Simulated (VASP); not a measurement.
```yaml
crystal:
  lattice:
    - [0.00000, 3.31036, 3.31036]
    - [3.31036, 0.00000, 3.31036]
    - [3.31036, 3.31036, 0.00000]
  atoms:
    - { symbol: Mg, position: [0.25000, 0.25000, 0.25000] }
    - { symbol: Mg, position: [0.75000, 0.75000, 0.75000] }
    - { symbol: Sn, position: [0.00000, 0.00000, 0.00000] }
```

Computed with vdW-DF-cx, VASP's PBE PAW potentials (set 64) (plane waves; VASP). Settings: 520 eV cut-off, 8×8×8 Γ-centred mesh, first-order Methfessel-Paxton smearing of 0.10 eV, potentials Mg Sn_d.

### Question
Give the stress tensor in GPa (positive for a compressed cell).

### Answer

```
3.04  0.00  0.00
0.00  3.04  0.00
0.00  0.00  3.04
```
The pressure is its mean diagonal, 3.04 GPa.

The compound is Mg2Sn in the antifluorite structure. This cell is one point of a volume scan, at 0.94 of the reference volume.
